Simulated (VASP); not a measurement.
A convergence study with VASP on AgBr (rock salt): one setting is varied, all else stays as given below, so the limit is that of these other settings.

```
AgBr
1.0
    0.00000     2.88500     2.88500
    2.88500     0.00000     2.88500
    2.88500     2.88500     0.00000
Ag Br
1 1
Direct
  0.00000   0.00000   0.00000
  0.50000   0.50000   0.50000
```

Level of theory: PBE GGA, VASP's PBE PAW potentials (set 64) (plane waves; VASP). The tightest run used: 550 eV cut-off, 18×18×18 Γ-centred mesh, Gaussian smearing of 0.010 eV, potentials Ag Br.

Task: The settings run are 4×4×4 mesh; 6×6×6 mesh; 8×8×8 mesh; 10×10×10 mesh; 12×12×12 mesh; 14×14×14 mesh; 16×16×16 mesh; 18×18×18 mesh. From which on does the highest Γ mode (without LO–TO splitting, so the transverse optical one) stay within 1 cm⁻¹ of the tightest run?

Result: From 6×6×6 mesh on: it is off by 0.2 there and by no more than 1 in any finer run, while 4×4×4 mesh is off by 2.0.
```csv
setting,mean ε∞,highest Γ mode (cm⁻¹),irreducible k-points,difference judged (cm⁻¹)
4×4×4 mesh,6.92,78.7,8,2.0
6×6×6 mesh,6.17,80.4,16,0.2
8×8×8 mesh,6.04,80.6,29,0.0
10×10×10 mesh,6.02,80.7,47,0.0
12×12×12 mesh,6.01,80.6,72,0.0
14×14×14 mesh,6.01,80.6,104,0.0
16×16×16 mesh,6.01,80.6,145,0.0
18×18×18 mesh,6.01,80.6,195,0.0
```

Left out are rungs that failed or repeat a setting and relaxations that didn't move; long series are thinned to 24 rows.

The compound is AgBr in the rock salt structure. The cell was not relaxed at this level.
